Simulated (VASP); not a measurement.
**A VASP study of ZrGeSe (PBEsol): structure first, properties next**

What structure does ZrGeSe take at this level, and what are its properties? The steps: relaxing cell and atoms (PBEsol), density, ELF and potential (PBEsol), band structure (PBEsol), total and projected DOS (PBEsol), bands along the symmetry lines (PBEsol + SOC), volume scan with PBEsol, fit for PBEsol and vibrations at Γ (PBEsol). The start is a cell from a database of measured crystal structures.

Calculated with VASP 6.6.1; PBEsol; plane waves and PAW (Zr_sv, Ge_d, Se), in the first sound run; inputs show where later runs differ.

The database entry behind the starting cell differs from later determinations by our own check (about 0.4 % short), so it need not match the best structure at ambient conditions.

**1. Set-up**

Before any relaxation, the start is as follows. Symmetry: P4/nmm, No. 129, tetragonal system. The conventional cell has a = 3.690 Å, b = 3.690 Å, c = 8.240 Å, α = 90.00°, β = 90.00°, γ = 90.00°. Zr has 5 Se at 2.77 to 2.88 Å and 4 Ge at 2.88 Å nearest. Ge has 4 Ge at 2.61 Å and 4 Zr at 2.88 Å nearest. Nearest to Se lie 5 Zr at 2.77 to 2.88 Å. Farther neighbours and most contacts between anions are not listed.

Coordinates:

```
Zr Ge Se
1.0
     3.69000    0.00000    0.00000
     0.00000    3.69000    0.00000
     0.00000    0.00000    8.24000
Zr Ge Se
2 2 2
Cartesian
  0.0000 1.8450 2.2083
  1.8450 0.0000 6.0317
  0.0000 0.0000 0.0000
  1.8450 1.8450 0.0000
  0.0000 1.8450 5.0923
  1.8450 0.0000 3.1477
```

**2. Relaxing cell and atoms (PBEsol)**

The start need not lie at this functional's minimum. ISIF = 3 frees volume, shape and positions, and EDIFFG sets the threshold on forces and stress at which the search stops. PBEsol restores the gradient expansion of exchange and is tuned for the cells of solids.

Input file INCAR:

```
SYSTEM = ZrGeSe
PREC = Accurate
ENCUT = 410
EDIFF = 1E-06
NELM = 100
ISMEAR = 0
SIGMA = 0.05
LREAL = .FALSE.
ALGO = Normal
GGA = PS
NBANDS = 39
LASPH = .TRUE.
LORBIT = 11
LWAVE = .FALSE.
LCHARG = .FALSE.
KPAR = 4
IBRION = 2
NSW = 60
ISIF = 3
EDIFFG = -0.01
```

Input file POSCAR:

```
ZrGeSe
1.0
    3.6900000000      0.0000000000      0.0000000000
    0.0000000000      3.6900000000      0.0000000000
    0.0000000000      0.0000000000      8.2400000000
Zr Ge Se
2 2 2
Direct
    0.0000000000      0.5000000000      0.2680000000
    0.5000000000      0.0000000000      0.7320000000
    0.0000000000      0.0000000000      0.0000000000
    0.5000000000      0.5000000000      0.0000000000
    0.0000000000      0.5000000000      0.6180000000
    0.5000000000      0.0000000000      0.3820000000
```

Input file KPOINTS:

```
Automatic mesh
0
Gamma
5 5 3
0 0 0
```

Potentials, in the order of the species: Zr_sv, Ge_d and Se (PBE family, release 64).

The run is started by

```
mpirun -np 4 vasp_std
```

The log of the run:

```text
[banner, memory and clock lines left out]
running    4 mpi-ranks, on    1 nodes
 distrk:  each k-point on    1 cores,    4 groups
 distr:  one band on    1 cores,    1 groups

 POSCAR found type information on POSCAR ZrGeSe
 POSCAR found :  3 types and       6 ions
|                                                                             |
|               ----> ADVICE to this user running VASP <----                  |
|                                                                             |
|     You enforced a specific xc type in the INCAR file but a different       |
|     [... a line on the potential file left out ...]
|     I HOPE YOU KNOW WHAT YOU ARE DOING!                                     |
|                                                                             |

 LDA part: xc-table for (Slater+PW92), standard interpolation
 POSCAR, INCAR and KPOINTS ok, starting setup
 FFT: planning ... GRIDC
 FFT: planning ... GRID_SOFT
 FFT: planning ... GRID
 WAVECAR not read
 entering main loop
       N       E                     dE             d eps       ncg     rms          rms(c)
DAV:   1     0.686101497827E+03    0.68610E+03   -0.26370E+04  1167   0.292E+03
DAV:   2     0.738645601455E+02   -0.61224E+03   -0.58962E+03   976   0.821E+02
DAV:   3    -0.355366982546E+02   -0.10940E+03   -0.10619E+03  1224   0.198E+02
DAV:   4    -0.444949788315E+02   -0.89583E+01   -0.88785E+01  1424   0.566E+01
DAV:   5    -0.450270971629E+02   -0.53212E+00   -0.53140E+00  1417   0.119E+01    0.197E+01
DAV:   6    -0.425231989209E+02    0.25039E+01   -0.86912E+00  1514   0.279E+01    0.768E+00
DAV:   7    -0.425118349209E+02    0.11364E-01   -0.10458E+00  1329   0.690E+00    0.335E+00
DAV:   8    -0.424973982190E+02    0.14437E-01   -0.92197E-02  1369   0.209E+00    0.414E-01
DAV:   9    -0.424965953461E+02    0.80287E-03   -0.94875E-03  1392   0.922E-01    0.187E-01
DAV:  10    -0.424966087199E+02   -0.13374E-04   -0.11262E-03  1250   0.285E-01    0.469E-02
DAV:  11    -0.424966036299E+02    0.50899E-05   -0.11978E-04  1393   0.993E-02    0.168E-02
DAV:  12    -0.424966047479E+02   -0.11180E-05   -0.14310E-05  1434   0.340E-02    0.602E-03
DAV:  13    -0.424966038384E+02    0.90951E-06   -0.12208E-06   713   0.869E-03
   1 F= -.42496604E+02 E0= -.42495195E+02  d E =-.424966E+02
 curvature:   0.00 expect dE= 0.000E+00 dE for cont linesearch  0.000E+00
 trial: gam= 0.00000 g(F)=  0.133E-01 g(S)=  0.510E-03 ort = 0.000E+00 (trialstep = 0.100E+01)
 search vector abs. value=  0.138E-01
 bond charge predicted
       N       E                     dE             d eps       ncg     rms          rms(c)
DAV:   1    -0.425005896476E+02   -0.39849E-02   -0.26164E+00   936   0.104E+01    0.569E-01
DAV:   2    -0.425057541571E+02   -0.51645E-02   -0.10423E-01  1083   0.218E+00    0.248E-01
DAV:   3    -0.425047525620E+02    0.10016E-02   -0.45647E-03  1315   0.465E-01    0.103E-01
DAV:   4    -0.425046087269E+02    0.14384E-03   -0.74844E-04  1353   0.151E-01    0.616E-02
DAV:   5    -0.425046060845E+02    0.26423E-05   -0.10949E-04  1554   0.509E-02    0.289E-02
DAV:   6    -0.425046074432E+02   -0.13587E-05   -0.17182E-05  1338   0.233E-02    0.910E-03
DAV:   7    -0.425046092016E+02   -0.17584E-05   -0.30704E-06   986   0.112E-02    0.220E-03
DAV:   8    -0.425046091991E+02    0.24484E-08   -0.24386E-07   692   0.490E-03
   2 F= -.42504609E+02 E0= -.42503190E+02  d E =-.800536E-02
[...]
3 F= -.42504775E+02 E0= -.42503345E+02  d E =-.817157E-02
[...]
4 F= -.42506264E+02 E0= -.42504783E+02  d E =-.148834E-02
[...]
5 F= -.42506268E+02 E0= -.42504794E+02  d E =-.149258E-02
[...]
6 F= -.42506640E+02 E0= -.42505133E+02  d E =-.372016E-03
[...]
7 F= -.42506652E+02 E0= -.42505150E+02  d E =-.383581E-03
 curvature:  -0.53 expect dE=-0.198E-04 dE for cont linesearch -0.219E-08
 trial: gam= 0.07639 g(F)=  0.265E-04 g(S)=  0.111E-04 ort =-0.207E-05 (trialstep = 0.993E+00)
 search vector abs. value=  0.433E-04
 bond charge predicted
       N       E                     dE             d eps       ncg     rms          rms(c)
DAV:   1    -0.425066854351E+02   -0.33157E-04   -0.25495E-03   985   0.309E-01    0.297E-02
DAV:   2    -0.425066846388E+02    0.79629E-06   -0.13048E-04  1120   0.701E-02    0.133E-02
DAV:   3    -0.425066817907E+02    0.28481E-05   -0.10045E-05  1388   0.239E-02    0.597E-03
DAV:   4    -0.425066809523E+02    0.83846E-06   -0.87183E-07   618   0.677E-03
   8 F= -.42506681E+02 E0= -.42505170E+02  d E =-.293798E-04
 trial-energy change:   -0.000029  1 .order   -0.000028   -0.000037   -0.000018
 step:   1.9578(harm=  1.9578)  dis= 0.00188  next Energy=   -42.506688 (dE=-0.366E-04)
 reached required accuracy - stopping structural energy minimisation
```

The job ended after 25 s (4 MPI ranks of Intel Xeon 6975P-C (Granite Rapids), shared host; peak memory 0.77 GiB; 96 s of CPU time).

The logs omit lines about the potential files and the build; timing stands in the text.

Parts of OUTCAR (step 2):

```text
ion  position               nearest neighbor table
   1  0.000  0.500  0.268-   6 2.77   6 2.77   6 2.77   6 2.77   4 2.88   4 2.88   3 2.88   3 2.88
                             5 2.88
   2  0.500  0.000  0.732-   5 2.77   5 2.77   5 2.77   5 2.77   4 2.88   3 2.88   3 2.88   4 2.88
                             6 2.88
   3  0.000  0.000  0.000-   4 2.61   4 2.61   4 2.61   4 2.61   2 2.88   2 2.88   1 2.88   1 2.88

  LATTYP: Found a simple tetragonal cell.
 ALAT       =     3.6900000000
 C/A-ratio  =     2.2330623306

 Subroutine GETGRP returns: Found 16 space group operations
 (whereof  8 operations were pure point group operations)

The static configuration has the point symmetry D_2d.
 The point group associated with its full space group is D_4h.

 Found     12 irreducible k-points:

   k-points           NKPTS =     12   k-points in BZ     NKDIM =     12   number of bands    NBANDS=     39

   dimension x,y,z NGX =    24 NGY =   24 NGZ =   54
   dimension x,y,z NGXF=    48 NGYF=   48 NGZF=  108

   ENCUT  =  410.0 eV  30.13 Ry    5.49 a.u.   6.09  6.09 13.60*2*pi/ulx,y,z

   NELECT =      64.0000    total number of electrons

 k-points in reciprocal lattice and weights: Automatic mesh
   0.00000000  0.00000000  0.00000000       0.013
   0.20000000  0.00000000  0.00000000       0.053
   0.40000000  0.00000000  0.00000000       0.053
   0.20000000  0.20000000  0.00000000       0.053
   0.40000000  0.20000000  0.00000000       0.107
   0.40000000  0.40000000  0.00000000       0.053
   0.00000000  0.00000000  0.33333333       0.027
   0.20000000  0.00000000  0.33333333       0.107
   0.40000000  0.00000000  0.33333333       0.107
   0.20000000  0.20000000  0.33333333       0.107
   0.40000000  0.20000000  0.33333333       0.213
   0.40000000  0.40000000  0.33333333       0.107

 average (electrostatic) potential at core
       1 -75.5609       2 -75.5609       3 -70.1532       4 -70.1532       5 -50.2307
       6 -50.2307

 E-fermi :   8.7887

 k-point     1 :       0.0000    0.0000    0.0000
  band No.  band energies     occupation
    ...
     29       6.4444      2.00000
     30       6.9698      2.00000
     31       6.9698      2.00000
     32       7.8241      2.00000
     33       8.3549      2.00000
     34       8.8881      0.00490
     35       9.7984      0.00000
     36       9.9441      0.00000
     37       9.9795      0.00000
     38       9.9795      0.00000
    ...

 k-point     2 :       0.2000    0.0000    0.0000
  band No.  band energies     occupation
    ...
     28       6.2258      2.00000
     29       6.2998      2.00000
     30       7.0282      2.00000
     31       7.2961      2.00000
     32       7.8238      2.00000
     33       9.2174      0.00000
     34       9.3503      0.00000
     35       9.3548      0.00000
     36       9.9840      0.00000
     37      10.1709      0.00000
    ...

 k-point     3 :       0.4000    0.0000    0.0000
  band No.  band energies     occupation
    ...
     29       6.8647      2.00000
     30       7.0507      2.00000
     31       7.3513      2.00000
     32       8.6488      1.99992
     33       8.7916      0.93476
     34       9.6137      0.00000
     35      10.2223      0.00000
     36      10.5828      0.00000
     37      10.8488      0.00000
     38      11.0850      0.00000
    ...

  Total        0.0011733      0.0011733     -0.0276926      0.0000000      0.0000000      0.0000000
  in kB        0.0167652      0.0167652     -0.3956858      0.0000000      0.0000000      0.0000000
  external PRESSURE =      -0.1207185 kB  Pullay stress =       0.0000000 kB

  energy-cutoff  :      410.00
  volume of cell :      112.13
      direct lattice vectors                 reciprocal lattice vectors
     3.683566914  0.000000000  0.000000000     0.271475997  0.000000000  0.000000000
     0.000000000  3.683566914 -0.000000000    -0.000000000  0.271475997 -0.000000000
    -0.000000000  0.000000000  8.263932255    -0.000000000  0.000000000  0.121007768

 POSITION                                       TOTAL-FORCE (eV/Angst)
 -----------------------------------------------------------------------------------
      3.68357      1.84178      2.18718         0.000000     -0.000000     -0.001901
      1.84178      3.68357      6.07675        -0.000000      0.000000      0.001901
     -0.00000      0.00000      8.26393         0.000000      0.000000      0.000000
      1.84178      1.84178      8.26393        -0.000000      0.000000      0.000000
     -0.00000      1.84178      5.11311        -0.000000      0.000000      0.008849
      1.84178      0.00000      3.15082         0.000000     -0.000000     -0.008849
 -----------------------------------------------------------------------------------
    total drift:                                0.000000     -0.000000      0.000000

  FREE ENERGIE OF THE ION-ELECTRON SYSTEM (eV)
  ---------------------------------------------------
  free  energy   TOTEN  =       -42.5066809523 eV

  energy  without entropy=      -42.5036582817  energy(sigma->0) =      -42.50516962

 reached required accuracy - stopping structural energy minimisation

 total charge
# of ion       s       p       d       tot
------------------------------------------
    1        2.146   5.978   1.642   9.766
    2        2.146   5.978   1.642   9.766
    3        1.140   1.274  10.044  12.458
    4        1.140   1.274  10.044  12.458
    5        1.448   2.412   0.046   3.906
    6        1.448   2.412   0.046   3.906
--------------------------------------------------
tot          9.468  19.328  23.463  52.259

[... 3 further parts left out ...]
```

CONTCAR:

```
ZrGeSe
   1.00000000000000
     3.6835669143479186    0.0000000000000000    0.0000000000000000
     0.0000000000000000    3.6835669143479186   -0.0000000000000000
    -0.0000000000000000    0.0000000000000000    8.2639322552817731
  Zr              Ge              Se
     2     2     2
Direct
     1.0000000000000000    0.5000000000000000    0.2646658401333544
     0.5000000000000000    1.0000000000000000    0.7353341598666455
     0.0000000000000000    0.0000000000000000    1.0000000000000000
     0.5000000000000000    0.5000000000000000    1.0000000000000000
     0.0000000000000000    0.5000000000000000    0.6187262253199657
     0.5000000000000000    0.0000000000000000    0.3812737746800341
```

The k-mesh is coarse for a metal. The PAW data sets were made with PBE, which is usual practice but a small mismatch for other functionals. The run keeps the 16 symmetry operations of its start, so it cannot find a distortion of lower symmetry.

The steps of the relaxation:

| step | energy less that of the first step (eV) | largest force (eV/Å) | pressure (GPa) | volume (Å³) |
| --- | --- | --- | --- | --- |
| 1 | 0.0000 | 0.3709 | -0.17 | 112.20 |
| 2 | -0.0080 | 0.0796 | 0.22 | 111.87 |
| 3 | -0.0082 | 0.0480 | 0.32 | 111.81 |
| 4 | -0.0097 | 0.0386 | -0.25 | 112.35 |
| 5 | -0.0097 | 0.0388 | -0.19 | 112.32 |
| 6 | -0.0100 | 0.0126 | 0.07 | 112.08 |
| 7 | -0.0100 | 0.0161 | 0.02 | 112.11 |
| 8 | -0.0101 | 0.0088 | -0.01 | 112.13 |

| conventional cell, symmetrised | before | after | change |
| --- | --- | --- | --- |
| a (Å) | 3.690 | 3.684 | -0.2 % |
| b (Å) | 3.690 | 3.684 | -0.2 % |
| c (Å) | 8.240 | 8.264 | +0.3 % |
| volume (Å³/atom) | 18.70 | 18.69 | -0.1 % |

The atoms that moved most (Å, as changes of fractional coordinates times the final cell):

| atom | dx | dy | dz | length |
| --- | --- | --- | --- | --- |
| Zr1 | 0.000 | 0.000 | -0.028 | 0.028 |
| Zr2 | 0.000 | 0.000 | 0.028 | 0.028 |
| Se5 | 0.000 | 0.000 | 0.006 | 0.006 |
| Se6 | 0.000 | 0.000 | -0.006 | 0.006 |

Final coordinates:

```xyz
6
Lattice="3.6836 0.0000 0.0000 0.0000 3.6836 0.0000 0.0000 0.0000 8.2639" Properties=species:S:1:pos:R:3 pbc="T T T"
Zr    0.0000    1.8418    2.1872
Zr    1.8418    0.0000    6.0768
Ge    0.0000    0.0000    0.0000
Ge    1.8418    1.8418    0.0000
Se    0.0000    1.8418    5.1131
Se    1.8418    0.0000    3.1508
```

Numbers from this step:

| Item | Value |
| --- | --- |
| electrons | 64 |
| bands | 39 |
| irreducible k-points | 12 |
| symmetry operations | 16 |
| free energy (TOTEN) | -42.51 eV |
| energy at zero smearing | -42.51 eV |
| Fermi energy | 8.789 eV |
| pressure | -0.01207 GPa |
| metallic | yes |
| SCF cycles over all ionic steps | 53 |

It ends with a largest force of 0.009 eV/Å and a pressure of -0.01 GPa. The volume lies -0.1 % from that of the database's start, which holds the thermal and zero-point expansion of its experiment.

[end of part 1 of 7]

[Lines on the potential files, build, host, timing and source positions are cut from VASP's logs without a mark.]

[Logs are printed without paths, hosts, clocks, repeated set-up lines and the standing remarks that a program may print on its own settings, such as how far it seeks lower states.]

[Hosts, paths, dates, database ids (printed as entryN), source tags and the programs' standing remarks are cut or masked in the printed files.]

[A measured line is paired with the nearest computed mode of its activity, which favours agreement.]

[In band tables of VASP the shares of atoms and orbitals are scaled to a sum of 1 inside the atoms' spheres.]
